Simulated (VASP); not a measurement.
An input for the unnamed code (written as the equivalent of a VASP run, and not itself run):

Unnamed-code input:
```yaml
crystal:
  lattice:
    - [4.0758750, -2.2930430, 0.0000000]
    - [4.0758750, 2.2930430, 0.0000000]
    - [2.8602970, 0.0000000, 3.6283500]
  atoms:
    - { symbol: Bi, position: [0.2340000, 0.2340000, 0.2340000] }
    - { symbol: Bi, position: [0.7717770, 0.7717770, 0.7660000] }
kpoints:
  mp_grid: { grid: [9, 9, 9] }
hamiltonian:
  xc: pbe
  dispersion: d4
  pseudopotentials: { kind: paw }
scf:
  occupations: { method: methfessel_paxton, width: 0.1 }
  max_iter: 100
output: { forces: true, stress: true, eigenvalues: true }
```

**Question.** Write the VASP files for the same calculation (PBE-D4).

**Answer.** Several could match; the one computed here: 
### INCAR
```
ALGO = Normal
EDIFF = 1E-6
ENCUT = 400
GGA = PE
ISIF = 2
ISMEAR = 1
IVDW = 13
LASPH = .TRUE.
LCHARG = .FALSE.
LMAXMIX = 4
LREAL = .FALSE.
LWAVE = .FALSE.
NELM = 100
PREC = Accurate
SIGMA = 0.1
SYSTEM = Bi
```

### POSCAR
```
Bi
1
    4.0758750000    -2.2930430000     0.0000000000
    4.0758750000     2.2930430000     0.0000000000
    2.8602970000     0.0000000000     3.6283500000
Bi
2
Direct
  0.2340000000   0.2340000000   0.2340000000
  0.7717770000   0.7717770000   0.7660000000
```

File KPOINTS:
```
Automatic mesh
0
Gamma
9 9 9
0 0 0
```

POTCAR, in this order: Bi_d (PBE.64 set). Program: vasp_std.

Limits of the translation: each code has its own PAW files, so the cut-off isn't converted (ENCUT is set for VASP's; basis.ecutwfc is left out, and the unnamed code then takes the one that its files recommend); the unnamed code stops its SCF on the density residual and VASP on the energy change (EDIFF).

The compound is Bi in the a7 structure. The cell was not relaxed at this level. The run is one of a series of settings (IVDW = 13 against the base run), some of them coarse on purpose.
